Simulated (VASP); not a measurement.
A 63-atom supercell of GaAs (zinc blende) holds Si on the Ga site with a neighbouring As vacancy in charge state -2. It is relaxed twice in a fixed cell, without spin polarization (0 μB) and with the total moment held at 2 μB. In the 2 μB state, the smearing spreads the highest spin-up electron over nearly degenerate levels, so that it isn't a clean triplet. These are PBE GGA, VASP's PBE PAW potentials (set 64) (plane waves; VASP) values and carry that method's errors. Settings: PREC = Normal, LREAL = Auto, ISYM = 0, NELECT = 254.0, EDIFF = 1E-5, 400 eV cut-off, 1×1×1 Γ-centred mesh, Gaussian smearing of 0.050 eV, potentials Ga As Si.

The cell is charged, with a uniform compensating background. The supercell is sampled at Γ alone, which is coarse: total energies, pressure and levels can be off, energies of defects by several tenths of an eV.

Question: Which spin state lies lower, and by how much?

Answer: The state with 0 μB lies lower, by 0.16 eV.

The cell is a supercell with a defect, built from GaAs (zinc blende).
